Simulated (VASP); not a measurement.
# VP2 in VASP: notebook, part 2 of 2

VASP 6.6.1. The steps go on from the part before.

### 3 Single point, PBE, collinear spin (13.84 Å³/atom)

This run uses another cell than the first one, of 13.84 Å³/atom.

INCAR reads:

```
PREC     = Accurate       # precision mode
ENCUT    = 500            # plane-wave cutoff, eV
EDIFF    = 1E-6           # SCF threshold, eV
ISMEAR   = 0              # smearing method
SIGMA    = 0.05           # smearing width, eV
LREAL    = F              # projectors in reciprocal space
LASPH    = T              # aspherical terms in the spheres
NELM     = 200            # most SCF steps
ALGO     = Normal         # electronic algorithm
ISIF     = 2              # what is computed and relaxed
LWAVE    = F              # write WAVECAR
LCHARG   = F              # write CHGCAR
ISPIN    = 2              # spin polarisation
MAGMOM   = 0.05 0 0       # initial moments
LORBIT   = 11             # projections on sites
LMAXMIX  = 4              # l up to which the mixer works
GGA      = PE             # functional
NBANDS   = 22             # bands
GGA_COMPAT= F
```

KPOINTS reads:

```
regular mesh
0
Gamma
  12 12 8
```

POSCAR reads:

```
VP2
1.0
    3.0222846815      0.0000000000      0.0000000000
   -1.5111423407      2.6173753116      0.0000000000
    0.0000000000      0.0000000000      5.2477534774
V P
1 2
Direct
    0.0000000000      0.0000000000      0.0000000000
    0.3333333333      0.6666666667      0.3147111392
    0.6666666667      0.3333333333      0.6852888608
```

Potentials or basis: VASP PAW PBE potentials, release 64 (V_sv, P).

The run is started by

```
$ cat potpaw_PBE.64/V_sv/POTCAR potpaw_PBE.64/P/POTCAR > POTCAR
$ mpirun -np 1 vasp_std > vasp.out
```

OUTCAR:

```text
PREC = Accurate
   ENCUT = 500
   EDIFF = 1E-6
   ISMEAR = 0
   LREAL = F
   LASPH = T
   NELM = 200
   ISIF = 2
   ISPIN = 2
   LORBIT = 11
   GGA = PE

 ion  position               nearest neighbor table
   1  0.000  0.000  0.000-   2 2.40   3 2.40   2 2.40   3 2.40   3 2.40   2 2.40
   2  0.333  0.667  0.315-   1 2.40   1 2.40   1 2.40   3 2.61   3 2.61   3 2.61
   3  0.667  0.333  0.685-   1 2.40   1 2.40   1 2.40   2 2.61   2 2.61   2 2.61

  LATTYP: Found a hexagonal cell.
 ALAT       =     3.0222846815
 C/A-ratio  =     1.7363531336

  Lattice vectors:

 A1 = (   3.0222846815,   0.0000000000,   0.0000000000)
 A2 = (  -1.5111423407,   2.6173753116,   0.0000000000)
 A3 = (   0.0000000000,   0.0000000000,   5.2477534774)

Analysis of symmetry for initial positions (statically):
=====================================================================
 Subroutine PRICEL returns:
 Original cell was already a primitive cell.

[... 1399 lines left out ...]
     22      21.4972      0.00000

 [... further k-points ...]

------------------------ aborting loop because EDIFF is reached ----------------------------------------

  FORCE on cell =-STRESS in cart. coord.  units (eV):
  Direction    XX          YY          ZZ          XY          YZ          ZX
  --------------------------------------------------------------------------------------
  -------------------------------------------------------------------------------------
  Total       -0.5550184     -0.5550184     -0.5198387     -0.0000000     -0.0000000      0.0000000
  in kB      -21.4211688    -21.4211688    -20.0633929     -0.0000000     -0.0000000      0.0000000
  external PRESSURE =     -20.9685768 kB  Pullay stress =       0.0000000 kB

 VOLUME and BASIS-vectors are now :
 -----------------------------------------------------------------------------
  energy-cutoff  :      500.00
  volume of cell :       41.51
      direct lattice vectors                 reciprocal lattice vectors
     3.022284681  0.000000000  0.000000000     0.330875515  0.191031068  0.000000000
    -1.511142341  2.617375312  0.000000000     0.000000000  0.382062135  0.000000000
     0.000000000  0.000000000  5.247753477     0.000000000  0.000000000  0.190557732

 POSITION                                       TOTAL-FORCE (eV/Angst)
 -----------------------------------------------------------------------------------
      0.00000      0.00000      0.00000        -0.000000      0.000000      0.000000
     -0.00000      1.74492      1.65153        -0.000000     -0.000000      0.010528
      1.51114      0.87246      3.59623         0.000000      0.000000     -0.010528
 -----------------------------------------------------------------------------------
    total drift:                               -0.000000      0.000000     -0.000000

  FREE ENERGIE OF THE ION-ELECTRON SYSTEM (eV)
  ---------------------------------------------------
  free  energy   TOTEN  =       -20.7130209136 eV

  energy  without entropy=      -20.7107018461  energy(sigma->0) =      -20.71186138

 total charge

# of ion       s       p       d       tot
------------------------------------------
    1        2.251   6.240   3.200  11.691
    2        1.075   1.348   0.000   2.423
    3        1.075   1.348   0.000   2.423
--------------------------------------------------
tot          4.402   8.935   3.200  16.537

 magnetization (x)

# of ion       s       p       d       tot
------------------------------------------
    1        0.000   0.000   0.000   0.000
    2        0.000  -0.000   0.000  -0.000
    3        0.000  -0.000   0.000  -0.000
--------------------------------------------------
tot          0.000   0.000   0.000   0.000
```

OSZICAR:

```text
N       E                     dE             d eps       ncg     rms          rms(c)
DAV:   1     0.166138249824E+03    0.16614E+03   -0.10700E+04 11536   0.993E+02
DAV:   2    -0.163981028169E+02   -0.18254E+03   -0.17644E+03 12692   0.297E+02
DAV:   3    -0.228553599554E+02   -0.64573E+01   -0.63841E+01 14018   0.558E+01
DAV:   4    -0.229153225588E+02   -0.59963E-01   -0.59830E-01 13368   0.574E+00
DAV:   5    -0.229160352368E+02   -0.71268E-03   -0.71264E-03 14142   0.657E-01    0.237E+01
DAV:   6    -0.239907749528E+02   -0.10747E+01   -0.38445E+01 12092   0.401E+01    0.157E+01
DAV:   7    -0.211927760918E+02    0.27980E+01   -0.36977E+01 13322   0.358E+01    0.939E+00
DAV:   8    -0.207188827602E+02    0.47389E+00   -0.18413E+00 13202   0.872E+00    0.167E+00
DAV:   9    -0.207143334287E+02    0.45493E-02   -0.10033E-01 13890   0.184E+00    0.495E-01
DAV:  10    -0.207130083094E+02    0.13251E-02   -0.81586E-03 12996   0.611E-01    0.170E-01
DAV:  11    -0.207130270678E+02   -0.18758E-04   -0.35706E-04 14270   0.112E-01    0.795E-02
DAV:  12    -0.207130174745E+02    0.95932E-05   -0.19387E-05 12868   0.266E-02    0.417E-02
DAV:  13    -0.207130215425E+02   -0.40679E-05   -0.27899E-05 13418   0.404E-02    0.157E-02
DAV:  14    -0.207130209136E+02    0.62888E-06   -0.31406E-06  9958   0.136E-02
   1 F= -.20713021E+02 E0= -.20711861E+02  d E =-.231907E-02  mag=     0.0000
```

Wall time 2.1 min (1 thread of Oxide Virtual Turin-like, shared host); peak memory 0.26 GiB.

What came out:

```yaml
Free_energy: -20.7130 eV
Pressure: -2.1 GPa
Largest_force: 0.011 eV/Å
Net_moment: 0.00 μB per cell
Valence_electrons_inside_the_program's_atomic_spheres: V 11.69; P 2.42
```

Forces on the atoms (eV/Å):
```
V    0.000  0.000  0.000
P    0.000  0.000  0.011
P    0.000  0.000 -0.011
```

Stress tensor (GPa, compression positive):
```
-2.14  0.00  0.00
 0.00 -2.14  0.00
 0.00  0.00 -2.01
```

### 4 Single point, PBE, collinear spin (14.11 Å³/atom)

This run uses another cell than the first one, of 14.11 Å³/atom.

INCAR reads:

```
SYSTEM = VP2
  PREC = Accurate
  ENCUT = 500
  EDIFF = 1E-6
  ISMEAR = 0
  SIGMA = 0.05
  LREAL = .FALSE.
  LASPH = .TRUE.
  NELM = 200
  ALGO = Normal
  ISIF = 2
  LWAVE = .FALSE.
  LCHARG = .FALSE.
  ISPIN = 2
  MAGMOM = 0.05 0 0
  LORBIT = 11
  LMAXMIX = 4
  GGA = PE
  NBANDS = 22
  GGA_COMPAT = .FALSE.
```

KPOINTS reads:

```
Automatic mesh
0
G
  12 12 8
  0 0 0
```

POSCAR reads:

```
VP2
1.0
    3.0393423890      0.0000000000      0.0000000000
   -1.5196711945      2.6321477197      0.0000000000
    0.0000000000      0.0000000000      5.2907602043
V P
1 2
Direct
    0.0000000000      0.0000000000      0.0000000000
    0.3333333333      0.6666666667      0.3111747033
    0.6666666667      0.3333333333      0.6888252967
```

Potentials or basis: VASP PAW PBE potentials, release 64 (V_sv, P).

The run is started by

```
$ cat potpaw_PBE.64/V_sv/POTCAR potpaw_PBE.64/P/POTCAR > POTCAR
$ mpirun -np 1 vasp_std > vasp.out
```

OUTCAR:

```text
SYSTEM = VP2
   PREC = Accurate
   ENCUT = 500
   EDIFF = 1E-6
   ISMEAR = 0
   LREAL = .FALSE.
   LASPH = .TRUE.
   NELM = 200
   ISIF = 2
   ISPIN = 2
   LORBIT = 11
   GGA = PE

 ion  position               nearest neighbor table
   1  0.000  0.000  0.000-   2 2.41   3 2.41   3 2.41   2 2.41   3 2.41   2 2.41
   2  0.333  0.667  0.311-   1 2.41   1 2.41   1 2.41   3 2.66   3 2.66   3 2.66
   3  0.667  0.333  0.689-   1 2.41   1 2.41   1 2.41   2 2.66   2 2.66   2 2.66

  LATTYP: Found a hexagonal cell.
 ALAT       =     3.0393423890
 C/A-ratio  =     1.7407582059

  Lattice vectors:

 A1 = (   3.0393423890,   0.0000000000,   0.0000000000)
 A2 = (  -1.5196711945,   2.6321477197,   0.0000000000)
 A3 = (   0.0000000000,   0.0000000000,   5.2907602043)

Analysis of symmetry for initial positions (statically):
=====================================================================
 Subroutine PRICEL returns:
 Original cell was already a primitive cell.

 Routine SETGRP: Setting up the symmetry group for a
 hexagonal supercell.

 Subroutine GETGRP returns: Found 12 space group operations
 (whereof 12 operations were pure point group operations)
 out of a pool of 24 trial point group operations.

The static configuration has the point symmetry D_3d.

Analysis of symmetry for dynamics (positions and initial velocities):
=====================================================================
 Subroutine PRICEL returns:
 Original cell was already a primitive cell.

 Routine SETGRP: Setting up the symmetry group for a
 hexagonal supercell.

 Subroutine GETGRP returns: Found 12 space group operations
 (whereof 12 operations were pure point group operations)
 out of a pool of 24 trial point group operations.

The dynamic configuration has the point symmetry D_3d.

Analysis of structural, dynamic, and magnetic symmetry:
=====================================================================
 Subroutine PRICEL returns:
 Original cell was already a primitive cell.

 Routine SETGRP: Setting up the symmetry group for a
 hexagonal supercell.

 Subroutine GETGRP returns: Found 12 space group operations
 (whereof 12 operations were pure point group operations)
 out of a pool of 24 trial point group operations.

The overall configuration has the point symmetry D_3d.

 Subroutine INISYM returns: Found 12 space group operations
 (whereof 12 operations are pure point group operations),
 and found     1 'primitive' translations

----------------------------------------------------------------------------------------

                                     Primitive cell

  volume of cell :      42.3261

  direct lattice vectors                    reciprocal lattice vectors
     3.039342389  0.000000000  0.000000000     0.329018542  0.189958944  0.000000000
    -1.519671195  2.632147720  0.000000000     0.000000000  0.379917887  0.000000000
     0.000000000  0.000000000  5.290760204     0.000000000  0.000000000  0.189008755

  length of vectors
     3.039342389  3.039342389  5.290760204     0.379917887  0.379917887  0.189008755

  position of ions in fractional coordinates (direct lattice)
     0.000000000  0.000000000  0.000000000
[... 76 lines left out ...]
   LSORBIT =      F    spin-orbit coupling
   LASPH  =      T    aspherical Exc in radial PAW
   ENCUT  =  500.0 eV  36.75 Ry    6.06 a.u.   5.54  5.54  9.65*2*pi/ulx,y,z
   NELM   =    200;   NELMIN=  2; NELMDL= -5     # of ELM steps
   EDIFF  = 0.1E-05   stopping-criterion for ELM
   LREAL  =      F    real-space projection
   EDIFFG = 0.1E-04   stopping-criterion for IOM
   NSW    =      0    number of steps for IOM
   IBRION =     -1    ionic relax: 0-MD 1-quasi-New 2-CG
   NFREE  =      0    steps in history (QN), initial steepest desc. (CG)
   ISIF   =      2    stress and relaxation
   ISYM   =      2    0-nonsym 1-usesym 2-fastsym
   POTIM  = 0.5000    time-step for ionic-motion
   TEBEG  =    0.0;   TEEND  =   0.0 temperature during run
   PSTRESS=    0.0 pullay stress
   NELECT =      23.0000    total number of electrons
   NUPDOWN=      -1.0000    fix difference up-down
   EMIN   =  10.00;   EMAX   =-10.00  energy-range for DOS
   EFERMI =   0.00;   METHOD = LEGACY
   ISMEAR =     0;   SIGMA  =   0.05  broadening in eV -4-tet -1-fermi 0-gaus
   EFERMI_NEDOS =   21; number of points for ismear=-14 and -15
   IALGO  =     38    algorithm
   IMIX   =      4    mixing-type and parameters
     AMIX     =   0.40;   BMIX     =  1.00
     AMIX_MAG =   1.60;   BMIX_MAG =  1.00
  volume/ion in A,a.u.               =      14.11        95.21
  Fermi-wavevector in a.u.,A,eV,Ry     =   1.335923  2.524529 24.282188  1.784690
  Thomas-Fermi vector in A             =   2.464590
   LORBIT       =     11    0 simple, 1 ext, 2 COOP (PROOUT), +10 PAW based schemes
   GGA     = PE    functional components
   LHFCALC =     F    Hartree Fock is set to
   AEXX    =    0.0000 exact exchange contribution
   IVDW    =     0    specifies the selected vdW correction
   LEPSILON=     F    determine dielectric tensor
   LRPA    =     F    only Hartree local field effects (RPA)
 spin polarized calculation
 Gauss-broadening in eV      SIGMA  =   0.05
  energy-cutoff  :      500.00
  volume of cell :       42.33
 maximum number of plane-waves:      1099
 NGX is ok and might be reduce to    24
   NGX = 11   NGY = 11   NGZ = 19

 number of electron      23.0000006 magnetization      -0.0000188

 number of electron      23.0000006 magnetization       0.0000118

 Free energy of the ion-electron system (eV)
  ---------------------------------------------------
  ext. energy  EPLUGINS =         0.00000000
  ---------------------------------------------------
  free energy    TOTEN  =       -20.69833754 eV

  energy without entropy =      -20.69595638  energy(sigma->0) =      -20.69714696

 E-fermi :   9.3266     XC(G=0): -11.8659

 val. band max:        9.3189818486   @ k =   0.3333   0.0000   0.1250
 cond. band min:       9.3322202073   @ k =   0.1667   0.0833   0.5000
 fundamental gap:      0.0132383587
 Fermi energy:         9.3265630709

 spin component 1

 k-point     1 :       0.0000    0.0000    0.0000
  band No.  band energies     occupation
      1     -54.5725      1.00000
      2     -28.3932      1.00000
      3     -28.3756      1.00000
      4     -28.3756      1.00000
      5      -4.8971      1.00000
      6      -0.6586      1.00000
[... 589 lines left out ...]
     21      20.9694      0.00000
     22      21.0798      0.00000

 [... further k-points ...]

 spin component 2

 k-point     1 :       0.0000    0.0000    0.0000
  band No.  band energies     occupation
      1     -54.5725      1.00000
      2     -28.3933      1.00000
      3     -28.3756      1.00000
      4     -28.3756      1.00000
      5      -4.8971      1.00000
      6      -0.6586      1.00000
[... 589 lines left out ...]
     21      20.9694      0.00000
     22      21.0797      0.00000

 [... further k-points ...]

------------------------ aborting loop because EDIFF is reached ----------------------------------------

  FORCE on cell =-STRESS in cart. coord.  units (eV):
  Direction    XX          YY          ZZ          XY          YZ          ZX
  --------------------------------------------------------------------------------------
  -------------------------------------------------------------------------------------
  Total       -0.9768653     -0.9768653     -0.9446390      0.0000000      0.0000000      0.0000000
  in kB      -36.9774810    -36.9774810    -35.7576098      0.0000000      0.0000000      0.0000000
  external PRESSURE =     -36.5708573 kB  Pullay stress =       0.0000000 kB

 VOLUME and BASIS-vectors are now :
 -----------------------------------------------------------------------------
  energy-cutoff  :      500.00
  volume of cell :       42.33
      direct lattice vectors                 reciprocal lattice vectors
     3.039342389  0.000000000  0.000000000     0.329018542  0.189958944  0.000000000
    -1.519671195  2.632147720  0.000000000     0.000000000  0.379917887  0.000000000
     0.000000000  0.000000000  5.290760204     0.000000000  0.000000000  0.189008755

 POSITION                                       TOTAL-FORCE (eV/Angst)
 -----------------------------------------------------------------------------------
      0.00000      0.00000      0.00000         0.000000      0.000000      0.000000
     -0.00000      1.75477      1.64635        -0.000000      0.000000      0.015105
      1.51967      0.87738      3.64441         0.000000      0.000000     -0.015105
 -----------------------------------------------------------------------------------
    total drift:                                0.000000     -0.000000      0.000000

  FREE ENERGIE OF THE ION-ELECTRON SYSTEM (eV)
  ---------------------------------------------------
  free  energy   TOTEN  =       -20.6983375363 eV

  energy  without entropy=      -20.6959563772  energy(sigma->0) =      -20.69714696

 total charge

# of ion       s       p       d       tot
------------------------------------------
    1        2.251   6.236   3.190  11.677
    2        1.079   1.339   0.000   2.418
    3        1.079   1.339   0.000   2.418
--------------------------------------------------
tot          4.408   8.914   3.190  16.513

 magnetization (x)

# of ion       s       p       d       tot
------------------------------------------
    1        0.000   0.000   0.000   0.000
    2        0.000  -0.000   0.000  -0.000
    3        0.000  -0.000   0.000  -0.000
--------------------------------------------------
tot          0.000  -0.000   0.000   0.000
```

OSZICAR:

```text
N       E                     dE             d eps       ncg     rms          rms(c)
DAV:   1     0.164663617480E+03    0.16466E+03   -0.10732E+04 11544   0.992E+02
DAV:   2    -0.164927304837E+02   -0.18116E+03   -0.17498E+03 12568   0.295E+02
DAV:   3    -0.228984854129E+02   -0.64058E+01   -0.63254E+01 13972   0.553E+01
DAV:   4    -0.229600930536E+02   -0.61608E-01   -0.61571E-01 13244   0.578E+00
DAV:   5    -0.229608234880E+02   -0.73043E-03   -0.73038E-03 14142   0.664E-01    0.235E+01
DAV:   6    -0.242595360957E+02   -0.12987E+01   -0.41160E+01 12060   0.408E+01    0.165E+01
DAV:   7    -0.211787511332E+02    0.30808E+01   -0.38763E+01 13336   0.368E+01    0.930E+00
DAV:   8    -0.207038436739E+02    0.47491E+00   -0.18896E+00 13258   0.872E+00    0.167E+00
DAV:   9    -0.206996400935E+02    0.42036E-02   -0.96439E-02 13968   0.184E+00    0.498E-01
DAV:  10    -0.206983309101E+02    0.13092E-02   -0.74934E-03 12938   0.568E-01    0.174E-01
DAV:  11    -0.206983447474E+02   -0.13837E-04   -0.37635E-04 14212   0.117E-01    0.809E-02
DAV:  12    -0.206983353531E+02    0.93943E-05   -0.30330E-05 12800   0.309E-02    0.445E-02
DAV:  13    -0.206983383823E+02   -0.30292E-05   -0.38534E-05 13484   0.478E-02    0.183E-02
DAV:  14    -0.206983375363E+02    0.84603E-06   -0.37562E-06 10712   0.145E-02
   1 F= -.20698338E+02 E0= -.20697147E+02  d E =-.238116E-02  mag=     0.0000
```

stdout:

```text
POSCAR found type information on POSCAR V P
 POSCAR found :  2 types and       3 ions
 scaLAPACK will be used
 LDA part: xc-table for (Slater+PW92), standard interpolation
 POSCAR, INCAR and KPOINTS ok, starting setup
 FFT: planning ... GRIDC
 FFT: planning ... GRID_SOFT
 FFT: planning ... GRID
 WAVECAR not read
 entering main loop
```

Run time: 2.1 min. Hardware: 1 thread of Oxide Virtual Turin-like, shared host; peak memory 0.26 GiB.

What came out:

```yaml
Free_energy: -20.6983 eV
Pressure: -3.7 GPa
Largest_force: 0.015 eV/Å
Net_moment: 0.00 μB per cell
Valence_electrons_inside_the_program's_atomic_spheres: V 11.68; P 2.42
```

Forces on the atoms (eV/Å):
```
V    0.000  0.000  0.000
P    0.000  0.000  0.015
P    0.000  0.000 -0.015
```

Stress tensor (GPa, compression positive):
```
-3.70  0.00  0.00
 0.00 -3.70  0.00
 0.00  0.00 -3.58
```

Levels at points of the mesh, in eV from the Fermi level:
Spin up:
```tsv
k point	band 8	band 9	band 10	band 11	band 12	band 13	band 14	band 15
(0.00, 0.00, 0.00)	-0.94	-0.94	-0.18	0.77	0.77	3.96	3.99	3.99
(0.50, 0.00, 0.00)	-3.96	-2.58	-2.22	-1.00	-0.21	0.22	2.06	2.59
(0.00, 0.00, 0.50)	-2.68	-0.84	-0.84	0.70	0.70	2.66	2.66	3.13
(0.50, 0.00, 0.50)	-5.87	-2.70	-1.74	-0.98	1.42	2.05	2.15	2.80
```
Spin down:
```
           k point  band 8  band 9  band 10  band 11  band 12  band 13  band 14  band 15
(0.00, 0.00, 0.00)   -0.94   -0.94    -0.18     0.77     0.77     3.96     3.99     3.99
(0.50, 0.00, 0.00)   -3.96   -2.58    -2.22    -1.00    -0.21     0.22     2.06     2.59
(0.00, 0.00, 0.50)   -2.68   -0.84    -0.84     0.70     0.70     2.66     2.66     3.13
(0.50, 0.00, 0.50)   -5.87   -2.70    -1.74    -0.98     1.42     2.05     2.15     2.80
```

Caveat: the cell stands under tension.

### 5 Summary

| cell | gap on the mesh (eV) | pressure (GPa) | moment (μB) | largest force (eV/Å) |
| --- | --- | --- | --- | --- |
| a = 3.002, b = 3.002, c = 5.215 Å, angles 90.0, 90.0, 120.0°, 3 atoms, atomic positions A | none | -0.6 | 0.00 | 0.17 |
| a = 3.022, b = 3.022, c = 5.248 Å, angles 90.0, 90.0, 120.0°, 3 atoms, atomic positions B | none | -2.1 | 0.00 | 0.01 |
| a = 3.039, b = 3.039, c = 5.291 Å, angles 90.0, 90.0, 120.0°, 3 atoms, atomic positions C | none | -3.7 | 0.00 | 0.02 |

Alike in all rows: task single point; level PBE; potentials or basis VASP PAW PBE potentials, release 64 (V_sv, P); spin collinear; k mesh 12 × 12 × 8; cutoff (eV) 500; smearing gaussian 0.05 eV.

Caveats: the cell stands under tension (at least some runs).

Absolute energies hang on the potentials; compare differences alone.

The gap in the log of VASP goes by the Fermi energy; the results here count the filled bands.